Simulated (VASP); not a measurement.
Write the native input for VASP 6.6.1 that does the following.

```yaml
Task: single point
Functional: r2SCAN
Potentials_or_basis: VASP PAW PBE potentials, release 64 (C, Sn_d, H)
Cutoff: 520 eV
k_mesh: 6 × 6 × 1
Occupations: gaussian, width 0.01 eV
Spin: no spin polarisation
Dipole_correction: yes
Further_INCAR_settings: ALGO = Normal; EDIFF = 1e-07; NBANDS = 18
```

The system is SnH2C, a slab with vacuum.

```xyz
4
Lattice="3.5757 0.0000 0.0000 -1.7879 3.0967 0.0000 0.0000 0.0000 30.6317" Properties=species:S:1:pos:R:3 pbc="T T T"
C     0.0000    2.0644   10.3283
Sn    1.7879    1.0322    9.6647
H     0.0000    2.0644   11.4237
H     1.7879    1.0322    7.9434
```

The cell was built by a generator and needn't be a form met in nature.

The input as run:

POSCAR

```
SnH2C
1.0
    3.5757277073      0.0000000000      0.0000000000
   -1.7878638536      3.0966710315      0.0000000000
    0.0000000000      0.0000000000     30.6317333360
C Sn H
1 1 2
Direct
    0.3333333333      0.6666666667      0.3371774672
    0.6666666667      0.3333333333      0.3155127345
    0.3333333333      0.6666666667      0.3729356987
    0.6666666667      0.3333333333      0.2593193414
```

INCAR.step1

```
ALGO     = Normal         # electronic algorithm
DIPOL    = 0.5 0.5 0.321
EDIFF    = 1E-4           # SCF threshold, eV
ENCUT    = 520            # plane-wave cutoff, eV
GGA      = PE             # functional
IDIPOL   = 3            
ISMEAR   = 0              # smearing method
LASPH    = True           # aspherical terms in the spheres
LCHARG   = False          # write CHGCAR
LDIPOL   = True         
LREAL    = False          # projectors in reciprocal space
LWAVE    = True           # write WAVECAR
NBANDS   = 18             # bands
NELM     = 100            # most SCF steps
PREC     = Accurate       # precision mode
SIGMA    = 0.01           # smearing width, eV
```

INCAR.step2

```
ALGO     = Normal         # electronic algorithm
DIPOL    = 0.5 0.5 0.321
EDIFF    = 1E-7           # SCF threshold, eV
ENCUT    = 520            # plane-wave cutoff, eV
IDIPOL   = 3            
ISIF     = 2              # what is computed and relaxed
ISMEAR   = 0              # smearing method
ISTART   = 1            
LASPH    = True           # aspherical terms in the spheres
LCHARG   = False          # write CHGCAR
LDIPOL   = True         
LMIXTAU  = True         
LREAL    = False          # projectors in reciprocal space
LWAVE    = False          # write WAVECAR
METAGGA  = R2SCAN         # meta-GGA
NBANDS   = 18             # bands
NELM     = 100            # most SCF steps
PREC     = Accurate       # precision mode
SIGMA    = 0.01           # smearing width, eV
```

KPOINTS

```
k-points
0
Gamma
  6 6 1
```

Potentials or basis: VASP PAW PBE potentials, release 64 (C, Sn_d, H).

Launch:

```console
$ cat potpaw_PBE.64/C/POTCAR potpaw_PBE.64/Sn_d/POTCAR potpaw_PBE.64/H/POTCAR > POTCAR
$ cp INCAR.step1 INCAR
$ mpirun -np 1 vasp_std > vasp.out
$ cp INCAR.step2 INCAR
$ mpirun -np 1 vasp_std > vasp.out
```

It gave:

* Largest force: 0.076 eV/Å
* Band gap on the k mesh: 2.61 eV, direct

Caveat: the PAW data sets were made with another functional, which shifts forces and pressure a little; spin-orbit coupling is left out, which moves the levels of the heavy elements.

Wall time 4 min on 1 thread of Intel(R) Xeon(R) 6975P-C (Granite Rapids) (shared host), peak memory 0.52 GiB.
